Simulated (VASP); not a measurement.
Here is the system:

```yaml
crystal:
  lattice:
    - [0.00000, 3.72487, 3.72487]
    - [3.72487, 0.00000, 3.72487]
    - [3.72487, 3.72487, 0.00000]
  atoms:
    - { symbol: K, position: [0.25000, 0.25000, 0.25000] }
    - { symbol: K, position: [0.75000, 0.75000, 0.75000] }
    - { symbol: S, position: [0.00000, 0.00000, 0.00000] }
```

All values below come from PW91 GGA, VASP's PBE PAW potentials (set 64) (plane waves; VASP). Settings: 520 eV cut-off, 6×6×6 Γ-centred mesh, tetrahedra with Blöchl corrections, potentials K_sv S.

Q: Tabulate the total density of states (states/eV per cell) against energy (eV; zero at the valence-band maximum or, without a gap, the Fermi level).

A: 
```
E (eV) | DOS (states/eV)
    -9.94 |  0.00
    -9.24 |  0.00
    -8.65 |  0.00
    -7.95 |  0.00
    -7.37 |  0.00
    -6.67 |  0.00
    -5.96 |  0.00
    -5.38 |  0.00
    -4.68 |  0.00
    -3.98 |  0.00
    -3.39 |  0.00
    -2.69 |  0.00
    -1.99 |  0.00
    -1.40 |  0.00
    -0.70 | # 0.74
    -0.12 | ############################## 16.0
     0.59 |  0.00
     1.29 |  0.00
     1.87 |  0.00
     2.57 |  0.03
     3.16 |  0.24
     3.86 | ######## 4.09
     4.56 |  0.07
     5.15 | ### 1.52
     5.85 | ########### 5.75
```
Within 2 eV below the valence-band maximum the largest weight inside VASP's projection spheres is S p.

The run held only four empty bands, so the density of states near the top of the table can be too low. The rows are samples at single energies, and a narrow band, such as that of S 3s, can fall between them.

The compound is K2S in the antifluorite structure. It was relaxed first.
